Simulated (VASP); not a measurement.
MoPt₂ (sg71): the formation energy from VASP (plane waves, PAW) at several levels of theory. The references are the elements' solids at the same level; no temperature or zero-point terms are added.  Spin-orbit coupling is left out; most of its effect cancels between the alloy and the elements' solids.

| level | formation energy (eV/atom) |
|---|---|
| PBE | -0.376 |
| PBEsol | -0.402 |

The cell of the PBE run:

```cif
data_Mo2Pt4
_chemical_formula_sum 'Mo2 Pt4'
_space_group_name_H-M_alt 'Immm'
_space_group_IT_number 71
_space_group_name_Hall '-I 2 2'
_cell_length_a 2.78485
_cell_length_b 3.96083
_cell_length_c 8.35788
_cell_angle_alpha 90.000
_cell_angle_beta 90.000
_cell_angle_gamma 90.000
loop_
_atom_site_label
_atom_site_type_symbol
_atom_site_symmetry_multiplicity
_atom_site_Wyckoff_symbol
_atom_site_fract_x
_atom_site_fract_y
_atom_site_fract_z
_atom_site_occupancy
Mo1 Mo 2 a 0.00000 0.00000 0.00000 1
Pt1 Pt 4 i 0.00000 0.00000 0.33690 1
```
(The calculation used a cell of 3 atoms; values per cell refer to that cell.)

Only levels that ran to the end are used. Left out are those held back, those with too coarse a band path, GW runs whose mesh misses a band edge, hybrids' fits of cells that aren't cubic and levels without matching references; a question may draw on a part of the rest.
